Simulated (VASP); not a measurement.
# VASP inputs for TlF (strained zincblende)

INCAR

```
NELM = 120
IBRION = -1
ISMEAR = -1
LCHARG = .TRUE.
PREC = Accurate
ENCUT = 520
NSW = 0
ISIF = 2
GGA = PE
LASPH = .TRUE.
NBANDS = 17
EDIFF = 1E-7
LELF = .TRUE.
LREAL = .FALSE.
LWAVE = .FALSE.
SIGMA = 0.02
```

KPOINTS

```
KPOINTS created by Atomic Simulation Environment
0
Gamma
8 8 8
0 0 0
```

KPOINTS_OPT

```
special points
8
Reciprocal
0.0000000000 0.0000000000 0.0000000000 1
-0.5000000000 -0.5000000000 0.0000000000 1
-0.3750000000 -0.3750000000 0.2500000000 1
-0.3750000000 0.0000000000 0.3750000000 1
0.0000000000 0.0000000000 0.5000000000 1
-0.5000000000 -0.2500000000 0.2500000000 1
-0.0260420000 0.4791670000 0.4947920000 1
0.0000000000 0.5000000000 0.5000000000 1
```

POSCAR

```
Tl F
 1.0000000000000000
     0.0200859548000000    3.0329791688999999    3.0329791688999999
     3.0329791688999999    0.0200859548000000    3.0329791688999999
     3.0329791688999999    3.0329791688999999    0.0200859548000000
 Tl  F
   1   1
Cartesian
  0.0024976522343162  0.0024976522343162  0.0024976522343162
  1.5190134209156840  1.5190134209156840  1.5190134209156840
```

VASP ran with the recommended PBE PAW datasets (20 valence electrons in the cell).

Problem. Predict the results.

Solution. gap between bands v and c 3.05 eV; least direct gap 3.05 eV; pressure 1.2 GPa.

Band v is the last that the valence electrons fill when counted band by band, and c is the next. Levels in eV from the top of v:

```csv
point,v−1,v,c,c+1
Γ,-2.13,-2.13,7.57,7.67
X,-2.59,0.00,3.05,6.73
K,-2.51,-0.07,3.76,5.14
L,-2.31,-0.89,3.30,7.43
W,-2.66,0.00,4.13,5.04
```

The PBE single point behind this (2 atoms in its input) took 36 s of wall time on one MPI rank of Intel Xeon Platinum 8488C. The command was `mpirun -np 1 vasp_std`. The host was shared with other jobs.
